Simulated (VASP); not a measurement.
Level of theory: PBE GGA, VASP's PBE PAW potentials (set 64) (plane waves; VASP 6.6.1).

The input files of a VASP run:

**KPOINTS**
```
K-points
0
Gamma
 5 8 5
0 0 0
```

INCAR:
```
SYSTEM = MoIr
PREC = Accurate; ENCUT = 400; LREAL = F
LASPH = T
EDIFF = 1E-6; NELM = 100; ALGO = Normal
LMAXMIX = 6
ISMEAR = 1; SIGMA = 0.1
GGA = PE
ISIF = 2
LWAVE = F; LCHARG = F
```

### POSCAR
```
MoIr
1.0
  4.4458900000   0.0000000000   0.0000000000
  0.0000000000   2.7609300000   0.0000000000
  0.0000000000   0.0000000000   4.8210200000
Mo Ir
2 2
Cartesian
  1.1114725000   0.0000000000   3.9970594718
  3.3344175000   0.0000000000   0.8239605282
  1.1114725000   1.3804650000   1.5626854228
  3.3344175000   1.3804650000   3.2583345772
```

POTCAR, in this order: Mo_sv Ir (PBE.64 set). Program: vasp_std.

Q: What will the output report for the number of irreducible k-points (NKPTS), number of bands (NBANDS), largest plane-wave count, number of space-group operations, FFT grid (NGX, NGY, NGZ)?

A: 
| Item | Value |
|---|---|
| number of irreducible k-points (NKPTS) | 45 |
| number of bands (NBANDS) | 27 |
| largest plane-wave count | 1097 |
| number of space-group operations | 8 |
| FFT grid (NGX, NGY, NGZ) | 30 × 18 × 32 |

The structure comes from a computed database's MoIr entry (Pmma); how it stands against other phases isn't given here. The cell was not relaxed at this level.
